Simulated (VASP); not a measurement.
Input:

```
GeS
1.0
   10.89395     0.00000     0.00000
    0.00000     3.64097     0.00000
    0.00000     0.00000     4.57062
Ge S
4 4
Cartesian
  9.50225   0.91024   1.67692
  1.39170   2.73073   2.89371
  6.83868   2.73073   3.96223
  4.05527   0.91024   0.60840
  7.13368   0.91024   2.35291
  3.76026   2.73073   2.21771
  9.20724   2.73073   0.06760
  1.68671   0.91024   4.50302
```

The numbers are results of LDA (Ceperley-Alder, Perdew-Zunger), VASP's LDA PAW potentials (set 64) (plane waves; VASP 6.6.1), not measurements. Settings: 300 eV cut-off, 3×7×5 Γ-centred mesh, Gaussian smearing of 0.010 eV, potentials Ge_d S.

At this cut-off the stress carries a Pulay error, which pulls relaxed volumes low.

### Question
Give the stress tensor in GPa (positive for a compressed cell).

### Answer

```
-5.29   0.00   0.00
 0.00  -5.44   0.00
 0.00   0.00  -5.42
```
The pressure is its mean diagonal, -5.38 GPa.

The structure comes from a computed database's GeS entry, a phase known from measurement. The cell was not relaxed at this level.
